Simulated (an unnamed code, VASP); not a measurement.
# Nb2WC2Se2 (NbC/WSe2/NbC): VASP beside the unnamed code, part 2 of 2

One calculation is typed for both programs; each brings its own data sets and cutoff. How far apart do they land?

VASP 6.6.1 and the unnamed code.

So far: Starting point; the unnamed code: single point, PBE.

### 3. VASP: single point, PBE

Level of this step: PBE, no spin polarisation; plane waves and PAW (Nb_pv, C, Se, W) (VASP).

The same cell, functional, mesh and smearing now go to VASP, with its own data sets and cutoff.

Lines of VASP's logs that name or quote its potential files are left out.

INCAR reads:

```
SYSTEM = Nb2WC2Se2
PREC = Normal
ENCUT = 400
EDIFF = 1E-06
NELM = 120
ISMEAR = -1
SIGMA = 0.1
LREAL = Auto
ALGO = Fast
GGA = PE
NBANDS = 80
LORBIT = 11
LWAVE = .FALSE.
LCHARG = .TRUE.
IDIPOL = 3
LDIPOL = .TRUE.
DIPOL = 0.5 0.5 0.5
LVHAR = .TRUE.
LVACPOTAV = .TRUE.
LELF = .TRUE.
NEDOS = 1500
```

POSCAR reads:

```
Nb2WC2Se2
1.0
    3.1820000000      0.0000000000      0.0000000000
   -1.5910000000      2.7556928348      0.0000000000
    0.0000000000      0.0000000000     39.4541952248
Nb C Se W
4 4 4 2
Direct
    0.3333333300      0.6666666700      0.2058522073
    0.0000000000      0.0000000000      0.2714707919
    0.0000000000      0.0000000000      0.7275696799
    0.6666666700      0.3333333300      0.7930766076
    0.6666666700      0.3333333300      0.2316695685
    0.3333333300      0.6666666700      0.2966489672
    0.6666666700      0.3333333300      0.7019947699
    0.3333333300      0.6666666700      0.7670489888
    0.6666666700      0.3333333300      0.3698847667
    0.6666666700      0.3333333300      0.4576916542
    0.3333333300      0.6666666700      0.5438103695
    0.3333333300      0.6666666700      0.6317454329
    0.3333333300      0.6666666700      0.4138829281
    0.0000000000      0.0000000000      0.5876532674
```

KPOINTS reads:

```
Automatic mesh
0
Gamma
9 9 1
0 0 0
```

Potentials, in the order of the species: Nb_pv, C, Se and W (PBE family, release 64).

Started as:

```sh
$ mpirun -np 4 vasp_std
```

Numbers of over 12 decimals in the logs are rounded to 6 here.

Output:

```text
[banner, memory and clock lines left out]
running    4 mpi-ranks, on    1 nodes
 distrk:  each k-point on    4 cores,    1 groups
 distr:  one band on    1 cores,    4 groups

 POSCAR found type information on POSCAR NbC SeW
 POSCAR found :  4 types and      14 ions
 LDA part: xc-table for (Slater+PW92), standard interpolation
 POSCAR, INCAR and KPOINTS ok, starting setup
 FFT: planning ... GRIDC
 FFT: planning ... GRID_SOFT
 FFT: planning ... GRID
 WAVECAR not read
 entering main loop
       N       E                     dE             d eps       ncg     rms          rms(c)
DAV:   1     0.797825839537E+03    0.79783E+03   -0.37065E+04  2096   0.894E+02
DAV:   2    -0.358364208420E+02   -0.83366E+03   -0.77285E+03  2056   0.350E+02
DAV:   3    -0.129722581105E+03   -0.93886E+02   -0.87411E+02  3168   0.108E+02
DAV:   4    -0.134894133932E+03   -0.51716E+01   -0.50412E+01  2952   0.265E+01
DAV:   5    -0.135015324359E+03   -0.12119E+00   -0.12077E+00  3184   0.458E+00    0.659E+01
RMM:   6    -0.132933104840E+03    0.20822E+01   -0.48016E+01  3000   0.192E+01    0.256E+01
RMM:   7    -0.926410131213E+03   -0.79348E+03   -0.15845E+02  3395   0.326E+01    0.102E+02
RMM:   8    -0.245590496176E+03    0.68082E+03   -0.27073E+01  3042   0.155E+01    0.421E+01
RMM:   9    -0.245562745450E+03    0.27751E-01   -0.27279E+01  3056   0.136E+01    0.578E+01
RMM:  10    -0.155073803043E+03    0.90489E+02   -0.19995E+01  2996   0.987E+00    0.294E+01
RMM:  11    -0.132949760363E+03    0.22124E+02   -0.11886E+01  3037   0.795E+00    0.185E+01
RMM:  12    -0.212046179748E+03   -0.79096E+02   -0.13142E+01  3125   0.718E+00    0.442E+01
RMM:  13    -0.130740693798E+03    0.81305E+02   -0.12393E+00  2831   0.371E+00    0.137E+01
RMM:  14    -0.118189165401E+03    0.12552E+02   -0.97368E-01  2981   0.278E+00    0.856E+00
[...]
RMM:  53    -0.115631828187E+03   -0.15491E-04   -0.35550E-06  2157   0.557E-03    0.102E-02
RMM:  54    -0.115631820598E+03    0.75883E-05   -0.11912E-06  1672   0.581E-03    0.717E-03
RMM:  55    -0.115631822683E+03   -0.20844E-05   -0.22173E-06  1747   0.373E-03    0.694E-03
RMM:  56    -0.115631824621E+03   -0.19384E-05   -0.16663E-06  1856   0.578E-03    0.681E-03
RMM:  57    -0.115631823062E+03    0.15597E-05   -0.33898E-07  1437   0.383E-03    0.571E-03
RMM:  58    -0.115631821185E+03    0.18762E-05   -0.74509E-07  1387   0.198E-03    0.277E-03
RMM:  59    -0.115631822350E+03   -0.11643E-05   -0.30929E-07  1328   0.279E-03    0.248E-03
RMM:  60    -0.115631823337E+03   -0.98704E-06   -0.23988E-07  1278   0.180E-03
|                                                                             |
|           W    W    AA    RRRRR   N    N  II  N    N   GGGG   !!!           |
|           W    W   A  A   R    R  NN   N  II  NN   N  G    G  !!!           |
|           W    W  A    A  R    R  N N  N  II  N N  N  G       !!!           |
|           W WW W  AAAAAA  RRRRR   N  N N  II  N  N N  G  GGG   !            |
|           WW  WW  A    A  R   R   N   NN  II  N   NN  G    G                |
|           W    W  A    A  R    R  N    N  II  N    N   GGGG   !!!           |
|                                                                             |
|     Did not find any points to average over, which means that no vacuum     |
|     field-free region was found. Please increase the size of  your cell     |
|     in the dimension of the dipole correction to obtain accurate            |
|     workfunction values.                                                    |
|                                                                             |

   1 F= -.11563182E+03 E0= -.11553996E+03  d E =-.183726E+00
```

Parts of OUTCAR (step 3):

```text
ion  position               nearest neighbor table
   1  0.333  0.667  0.206-   5 2.10   5 2.10   5 2.10   2 3.17   2 3.17   2 3.17
   2  0.000  0.000  0.271-   6 2.09   6 2.09   6 2.09   5 2.42   5 2.42   5 2.42   1 3.17   1 3.17
                             1 3.17
   3  0.000  0.000  0.728-   7 2.10   7 2.10   7 2.10   8 2.41   8 2.41   8 2.41   4 3.17   4 3.17
                             4 3.17
   4  0.667  0.333  0.793-   8 2.10   8 2.10   8 2.10   3 3.17   3 3.17   3 3.17
   5  0.667  0.333  0.232-   1 2.10   1 2.10   1 2.10   2 2.42   2 2.42   2 2.42
   6  0.333  0.667  0.297-   2 2.09   2 2.09   2 2.09
   7  0.667  0.333  0.702-   3 2.10   3 2.10   3 2.10
   8  0.333  0.667  0.767-   4 2.10   4 2.10   4 2.10   3 2.41   3 2.41   3 2.41
   9  0.667  0.333  0.370-  13 2.53  13 2.53  13 2.53
  10  0.667  0.333  0.458-  13 2.52  13 2.52  13 2.52
  11  0.333  0.667  0.544-  14 2.52  14 2.52  14 2.52
  12  0.333  0.667  0.632-  14 2.53  14 2.53  14 2.53
  13  0.333  0.667  0.414-  10 2.52  10 2.52  10 2.52   9 2.53   9 2.53   9 2.53
  14  0.000  0.000  0.588-  11 2.52  11 2.52  11 2.52  12 2.53  12 2.53  12 2.53

  LATTYP: Found a hexagonal cell.
 ALAT       =     3.1820000000
 C/A-ratio  =    12.3991814031

 Subroutine GETGRP returns: Found  6 space group operations
 (whereof  6 operations were pure point group operations)

The static configuration has the point symmetry C_3v.

 Found     12 irreducible k-points:

   k-points           NKPTS =     12   k-points in BZ     NKDIM =     12   number of bands    NBANDS=     80

   dimension x,y,z NGX =    16 NGY =   16 NGZ =  196
   dimension x,y,z NGXF=    32 NGYF=   32 NGZF=  392

   ENCUT  =  400.0 eV  29.40 Ry    5.42 a.u.   5.19  5.19 64.34*2*pi/ulx,y,z

   NELECT =      96.0000    total number of electrons

 k-points in reciprocal lattice and weights: Automatic mesh
   0.00000000  0.00000000  0.00000000       0.012
   0.11111111 -0.00000000  0.00000000       0.074
   0.22222222 -0.00000000  0.00000000       0.074
   0.33333333  0.00000000  0.00000000       0.074
   0.44444444 -0.00000000  0.00000000       0.074
   0.11111111  0.11111111  0.00000000       0.074
   0.22222222  0.11111111  0.00000000       0.148
   0.33333333  0.11111111  0.00000000       0.148
   0.44444444  0.11111111  0.00000000       0.074
   0.22222222  0.22222222  0.00000000       0.074
   0.33333333  0.22222222  0.00000000       0.148
   0.33333333  0.33333333  0.00000000       0.025

 dipolmoment           0.000000      0.000000     -0.000022 electrons x Angstroem

 average (electrostatic) potential at core
       1 -39.1338       2 -38.8464       3 -38.8379       4 -39.1241       5 -53.2322
       6 -52.0944       7 -52.1194       8 -53.2195       9 -56.3351      10 -56.4229
      11 -56.4552      12 -56.3758      13 -43.7151      14 -43.7502

 E-fermi :   1.8224

 k-point     1 :       0.0000    0.0000    0.0000
  band No.  band energies     occupation
    ...
     44       1.0958      1.99860
     45       1.2029      1.99593
     46       1.2416      1.99401
     47       1.2525      1.99332
     48       1.5569      1.86870
     49       2.3535      0.00983
     50       2.3535      0.00983
     51       2.3567      0.00952
     52       2.3567      0.00952
     53       3.9139      0.00000
    ...

 k-point     2 :       0.1111   -0.0000    0.0000
  band No.  band energies     occupation
    ...
     44       1.0730      1.99889
     45       1.1509      1.99758
     46       1.2436      1.99389
     47       1.3363      1.98463
     48       1.4665      1.94466
     49       2.2819      0.02001
     50       2.2869      0.01904
     51       2.3434      0.01087
     52       2.3450      0.01069
     53       3.7237      0.00000
    ...

 k-point     3 :       0.2222   -0.0000    0.0000
  band No.  band energies     occupation
    ...
     44       0.6069      1.99999
     45       0.8414      1.99989
     46       0.9315      1.99973
     47       1.1755      1.99691
     48       1.1943      1.99626
     49       2.2642      0.02382
     50       2.2696      0.02260
     51       2.5572      0.00129
     52       2.5734      0.00110
     53       3.4287      0.00000
    ...

  Total        8.4874276      8.4874276      0.5896025      0.0000000     -0.0000000     -0.0000000
  in kB       39.3063296     39.3063296      2.7305222      0.0000000     -0.0000000     -0.0000000
  external PRESSURE =      27.1143938 kB  Pullay stress =       0.0000000 kB

  energy-cutoff  :      400.00
  volume of cell :      345.96
      direct lattice vectors                 reciprocal lattice vectors
     3.182000000  0.000000000  0.000000000     0.314267756  0.181442574  0.000000000
    -1.591000000  2.755692835  0.000000000     0.000000000  0.362885147  0.000000000
     0.000000000  0.000000000 39.454195225     0.000000000  0.000000000  0.025345847

 POSITION                                       TOTAL-FORCE (eV/Angst)
 -----------------------------------------------------------------------------------
     -0.00000      1.83713      8.12173        -0.000000      0.000000     -0.024137
      0.00000      0.00000     10.71066        -0.000000     -0.000000      0.001332
      0.00000      0.00000     28.70568         0.000000     -0.000000     -0.007222
      1.59100      0.91856     31.29020         0.000000     -0.000000      0.015312
      1.59100      0.91856      9.14034         0.000000     -0.000000     -0.005435
     -0.00000      1.83713     11.70405         0.000000      0.000000     -0.024068
      1.59100      0.91856     27.69664         0.000000     -0.000000      0.012146
     -0.00000      1.83713     30.26330         0.000000     -0.000000     -0.004861
      1.59100      0.91856     14.59351         0.000000     -0.000000     -0.001314
      1.59100      0.91856     18.05786        -0.000000     -0.000000     -0.005918
     -0.00000      1.83713     21.45560        -0.000000     -0.000000      0.018771
     -0.00000      1.83713     24.92501        -0.000000     -0.000000      0.017601
     -0.00000      1.83713     16.32942        -0.000000     -0.000000     -0.002784
      0.00000      0.00000     23.18539         0.000000     -0.000000      0.010575
 -----------------------------------------------------------------------------------
    total drift:                                0.000001     -0.000005     -0.035534

  FREE ENERGIE OF THE ION-ELECTRON SYSTEM (eV)
  ---------------------------------------------------
  free  energy   TOTEN  =      -115.6318233367 eV

  energy  without entropy=     -115.4480977211  energy(sigma->0) =     -115.53996053

 vacuum level on the upper side and lower side of the slab         6.195         6.194

 total charge
# of ion       s       p       d       tot
------------------------------------------
    1        0.377   6.370   3.117   9.864
    2        0.382   6.467   3.132   9.981
    3        0.381   6.467   3.123   9.971
    4        0.376   6.368   3.112   9.856
    5        0.899   1.505   0.000   2.404
    6        0.944   1.402   0.000   2.347
    7        0.943   1.396   0.000   2.339
    8        0.898   1.504   0.000   2.403
    9        1.489   2.325   0.076   3.890
   10        1.479   2.360   0.074   3.913
   11        1.479   2.358   0.074   3.912
   12        1.491   2.315   0.078   3.883
   13        0.550   0.654   4.246   5.451
   14        0.550   0.653   4.242   5.445
--------------------------------------------------
tot         12.238  42.146  21.274  75.658

[... 3 further parts left out ...]
```

This run has no spin polarisation, although W can carry a moment. The gap is under twice the smearing width, so the edge states are partly filled and the run can't tell a small gap from a semimetal. The data set W keeps the semicore shell frozen, which is cheaper and a little less accurate.

### 4. Comparison

Known differences besides the PAW data sets themselves: the data sets hold 160 valence electrons in the unnamed code (default PAW (the set named soft_2) files) and 96 in VASP; the cutoff is 420 eV in the unnamed code and 400 eV in VASP (PREC = Normal, projectors in real space); VASP leaves aspherical gradient terms in its spheres out (LASPH is not set), the unnamed code keeps them. Total energies have different zeros and are not compared.

At this near-relaxed geometry the largest component of a force difference is 296 meV/Å.

### 5. What moves the difference

The difference is large enough to ask for its cause, so further runs change the set-up of one program at a time, as the table lists.

| run | r.m.s. force difference (meV/Å) |
| --- | --- |
| as above | 88 |
| unnamed code's larger PAW set (cutoff 880 eV) | 88 |
| norm-conserving potentials (cutoff 1170 eV) | 87 |

Wall times of the further runs, in the table's order: the unnamed code 69 s and the unnamed code 54 s, on 4 threads of Intel Xeon Platinum 8259CL at 2.50GHz (Skylake/Cascade Lake), shared host.

### 6. Outcome

| Quantity | Value |
| --- | --- |
| r.m.s. force difference (single point, PBE) | 88 meV/Å |

The r.m.s. force difference is 88 meV/Å (single point, PBE), beyond the 12 meV/Å picked in this series as the mark of a large difference. For single point, PBE: no further run halves the r.m.s. force difference; only the unnamed code's side was varied, and the unnamed code's runs with other potentials lie closer to each other than to VASP, which for this quantity points to VASP's side; this was not tested here. How closely two codes agree says nothing of how well the functional describes the real material.

[Lines on the potential files, build, host, timing and source positions are cut from VASP's logs without a mark.]

[Logs are printed without paths, hosts, clocks, repeated set-up lines and the standing remarks that a program may print on its own settings, such as how far it seeks lower states.]

[Hosts, paths, dates, database ids (printed as entryN), source tags and the programs' standing remarks are cut or masked in the printed files.]
